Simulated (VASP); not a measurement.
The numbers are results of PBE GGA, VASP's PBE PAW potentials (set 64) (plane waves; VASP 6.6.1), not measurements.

Input for VASP

KPOINTS:
```
Automatic mesh
0
Gamma
8 8 8
0 0 0
```

### POSCAR
```
Sr
4.3851930
  0.0000000000   0.7071068480   0.7071068480
  0.7071068480   0.0000000000   0.7071068480
  0.7071068480   0.7071068480   0.0000000000
Sr
1
direct
  0.0000000000   0.0000000000   0.0000000000
```

INCAR:
```
# general
SYSTEM  = Sr
PREC    = Accurate
ENCUT   = 400   # plane-wave cut-off (eV)
LREAL   = F
LASPH   = T

# electronic loop
EDIFF   = 1E-6   # SCF stop (eV)
NELM    = 100
ALGO    = Normal   # blocked Davidson
LMAXMIX = 4

# smearing
ISMEAR  = 1
SIGMA   = 0.1

# functional
GGA     = PE   # PBE

# ions
ISIF    = 2   # forces and stress, cell fixed

# output
LWAVE   = F
LCHARG  = F
```

POTCAR, in this order: Sr_sv (PBE.64 set). Program: vasp_std.

Question: Predict the energy per atom (σ→0), band gap (on the k-mesh).

Answer: 
```json
{
 "energy per atom (σ→0)": "-1.626 eV/atom",
 "band gap (on the k-mesh)": "none (metal, semimetal or under 0.01 eV)"
}
```

File OSZICAR:
```
...
DAV:   5    -0.162293147212E+01   -0.45289E-03   -0.45269E-03   778   0.302E-01    0.104E+01
DAV:   6    -0.162505911337E+01   -0.21276E-02   -0.66434E-03   719   0.108E+00    0.583E+00
DAV:   7    -0.162634407190E+01   -0.12850E-02   -0.11461E-02   596   0.140E+00    0.291E-01
DAV:   8    -0.162634442030E+01   -0.34840E-06   -0.19091E-03   819   0.264E-01    0.127E-01
DAV:   9    -0.162636703920E+01   -0.22619E-04   -0.27687E-05   678   0.621E-02    0.362E-02
DAV:  10    -0.162638289556E+01   -0.15856E-04   -0.10037E-05   620   0.310E-02    0.401E-02
DAV:  11    -0.162638226654E+01    0.62902E-06   -0.61178E-07   452   0.838E-03
   1 F= -.16263823E+01 E0= -.16263242E+01  d E =-.174109E-03
```

The compound is Sr in the fcc structure. The cell was not relaxed at this level.
